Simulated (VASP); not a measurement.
Here is the system:

```
ZrN
1.0
    0.00000     2.27706     2.27706
    2.27706     0.00000     2.27706
    2.27706     2.27706     0.00000
Zr N
1 1
Direct
  0.00000   0.00000   0.00000
  0.50000   0.50000   0.50000
```

Computed with PBEsol GGA, VASP's PBE PAW potentials (set 64) (plane waves; VASP). Numerical set-up: 600 eV cut-off, 12×12×12 Γ-centred mesh, first-order Methfessel-Paxton smearing of 0.10 eV, potentials Zr_sv N.

Each row applies one change to this cell, which was relaxed at other settings and keeps the small stress of the first row; at a fixed cut-off the stress holds a Pulay part, so it need not integrate to ΔE exactly. Stress is in GPa, positive when the cell is compressed.

```json
[
 {"change": "none", "ΔE (meV/atom)": "0.0", "σxx": "-0.14", "σyy": "-0.14", "σzz": "-0.14", "largest shear component, with its sign (GPa)": "0.00"},
 {"change": "biaxial strain of +2.0 % in the yz plane", "ΔE (meV/atom)": "19.4", "σxx": "-3.64", "σyy": "-12.71", "σzz": "-12.71", "largest shear component, with its sign (GPa)": "0.00"},
 {"change": "biaxial strain of -2.0 % in the xy plane", "ΔE (meV/atom)": "(withheld)", "σxx": "(withheld)", "σyy": "(withheld)", "σzz": "(withheld)", "largest shear component, with its sign (GPa)": "(withheld)"},
 {"change": "isotropic strain of +2.0 %", "ΔE (meV/atom)": "32.9", "σxx": "-14.19", "σyy": "-14.19", "σzz": "-14.19", "largest shear component, with its sign (GPa)": "0.00"},
 {"change": "isotropic strain of -1.0 %", "ΔE (meV/atom)": "(withheld)", "σxx": "(withheld)", "σyy": "(withheld)", "σzz": "(withheld)", "largest shear component, with its sign (GPa)": "(withheld)"}
]
```

Q: Complete the blanks.

A: 
- biaxial strain of -2.0 % in the xy plane, ΔE (meV/atom): 23.2
- biaxial strain of -2.0 % in the xy plane, σxx: 16.15
- biaxial strain of -2.0 % in the xy plane, σyy: 16.15
- biaxial strain of -2.0 % in the xy plane, σzz: 3.64
- biaxial strain of -2.0 % in the xy plane, largest shear component, with its sign (GPa): 0.00
- isotropic strain of -1.0 %, ΔE (meV/atom): 9.5
- isotropic strain of -1.0 %, σxx: 8.50
- isotropic strain of -1.0 %, σyy: 8.50
- isotropic strain of -1.0 %, σzz: 8.50
- isotropic strain of -1.0 %, largest shear component, with its sign (GPa): 0.00

Failed runs are left out, and for metals the shear rows, which the mesh's noise covers.

The compound is ZrN in the rock salt structure. The electron count is odd and the run is not spin-polarised, which forces a metal.
